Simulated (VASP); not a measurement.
Data:

```
Mg26S27
1.0
    0.00000     8.53792     8.53792
    8.53792     0.00000     8.53792
    8.53792     8.53792     0.00000
Mg S
26 27
Cartesian
  0.00000   0.00000   0.00000
  2.84597   2.84597   0.00000
  5.69195   5.69195   0.00000
  2.84597   0.00000   2.84597
  5.69194   2.84597   2.84597
  8.53792   5.69195   2.84597
  5.69195   0.00000   5.69195
  8.53792   2.84597   5.69195
 11.38389   5.69195   5.69195
  0.00000   2.84597   2.84597
  2.84597   5.69194   2.84597
  5.69195   8.53792   2.84597
  2.84597   2.84597   5.69194
  5.69194   5.69194   5.69194
  5.69195   2.84597   8.53792
  8.53792   5.69194   8.53792
 11.38389   8.53792   8.53792
  0.00000   5.69195   5.69195
  2.84597   8.53792   5.69195
  5.69195  11.38389   5.69195
  2.84597   5.69195   8.53792
  5.69194   8.53792   8.53792
  8.53792  11.38389   8.53792
  5.69195   5.69195  11.38389
  8.53792   8.53792  11.38389
 11.38389  11.38389  11.38389
  4.26896   4.26896   4.26896
  7.09964   7.07821   4.24485
  9.96660  10.00084   4.23554
  7.11493   4.26896   7.11493
  9.99727   7.15481   7.08770
 12.80687   9.96090   7.11493
  9.96090   4.26896   9.96090
 12.80687   7.11493   9.96090
 15.65285   9.96090   9.96090
  4.26896   7.11493   7.11493
  7.07771   9.94690   7.06899
  9.96090  12.80687   7.11493
  7.11493   7.11493   9.96090
  9.96090   9.96090   9.96090
 12.80687  12.80687   9.96090
  9.96090   7.11493  12.80687
 12.80687   9.96090  12.80687
 15.65285  12.80687  12.80687
  4.26896   9.96090   9.96090
  7.11493  12.80687   9.96090
  9.96090  15.65285   9.96090
  7.11493   9.96090  12.80687
  9.96090  12.80687  12.80687
 12.80687  15.65285  12.80687
  9.96090   9.96090  15.65285
 12.80687  12.80687  15.65285
 15.65285  15.65285  15.65285
```
Cell charge +1.

These are PBE GGA, VASP's PBE PAW potentials (set 64) (plane waves; VASP) values and carry that method's errors. Numerical set-up: PREC = Normal, LREAL = Auto, ISYM = 0, NELECT = 213.0, EDIFF = 1E-5, 400 eV cut-off, 1×1×1 Γ-centred mesh, Gaussian smearing of 0.050 eV, potentials Mg S. The cell's moment is fixed (NUPDOWN = 1), a low-spin state of the vacancy's three holes; the high-spin state (3 μB) wasn't tried and may lie lower.

The cell is charged, with a uniform compensating background. The supercell is sampled at Γ alone, which is coarse: total energies, pressure and levels can be off, energies of defects by several tenths of an eV. The run has a spin-polarised start.

The ions are relaxed. What does this cell relax into?

```
Mg26S27
1.0
    0.00000     8.53792     8.53792
    8.53792     0.00000     8.53792
    8.53792     8.53792     0.00000
Mg S
26 27
Direct
  0.99930   0.99957   0.00054
  0.99889   0.99924   0.33316
  0.99885   0.99934   0.66872
  0.99309   0.33609   0.00128
  0.99871   0.33552   0.33284
  0.99293   0.33622   0.66931
  0.99935   0.66722   0.00067
  0.99903   0.66736   0.33303
  0.99362   0.66709   0.66981
  0.33565   0.99322   0.00100
  0.33510   0.99910   0.33295
  0.33569   0.99331   0.67049
  0.33571   0.33707   0.00029
  0.33571   0.33703   0.32687
  0.33404   0.66646   0.99998
  0.33571   0.66621   0.32775
  0.33551   0.66644   0.67064
  0.66759   0.99883   0.00077
  0.66754   0.99917   0.33240
  0.66707   0.98865   0.67208
  0.66680   0.33396   0.99945
  0.66678   0.33839   0.32259
  0.66680   0.33873   0.67196
  0.66657   0.66609   0.00001
  0.66763   0.66762   0.33243
  0.66671   0.66605   0.66734
  0.24849   0.24891   0.25126
  0.24006   0.24011   0.57360
  0.24008   0.24014   0.94619
  0.24912   0.58428   0.24883
  0.24104   0.60974   0.57460
  0.24938   0.58436   0.91792
  0.24862   0.91698   0.25190
  0.24857   0.91726   0.58268
  0.24931   0.91532   0.91788
  0.58336   0.24940   0.24847
  0.62463   0.23596   0.56973
  0.58335   0.24915   0.91869
  0.58347   0.58500   0.24901
  0.58316   0.58537   0.58261
  0.58353   0.58315   0.91669
  0.58349   0.91665   0.24987
  0.58335   0.91518   0.58265
  0.58323   0.91511   0.91873
  0.91608   0.24895   0.25225
  0.91601   0.24909   0.58255
  0.91562   0.24972   0.91720
  0.91655   0.58372   0.24992
  0.91551   0.58400   0.58303
  0.91539   0.58398   0.91776
  0.91653   0.91666   0.24984
  0.91640   0.91800   0.58286
  0.91662   0.91651   0.91698
```
Cell charge +1. The cell ends with 1.00 μB, on the first 30 sites 0.00 0.00 0.00 0.00 0.00 0.00 0.00 0.00 0.00 0.00 0.00 0.00 0.00 0.00 0.00 0.00 0.00 0.00 0.00 0.00 0.00 0.00 0.00 0.00 0.00 0.00 0.07 0.30 0.29 0.00 μB. Of the four sulphurs around the vacancy, three carry about 0.3 μB each and the fourth -0.40 μB, antiparallel to them.

How much energy does the relaxation gain?

The energy (σ→0) changes by -6.8 meV/atom, in 11 ionic steps.

The cell is a supercell with a defect, built from zincblende MgS, not the stable rock-salt phase: vac_Mg, charge +1.
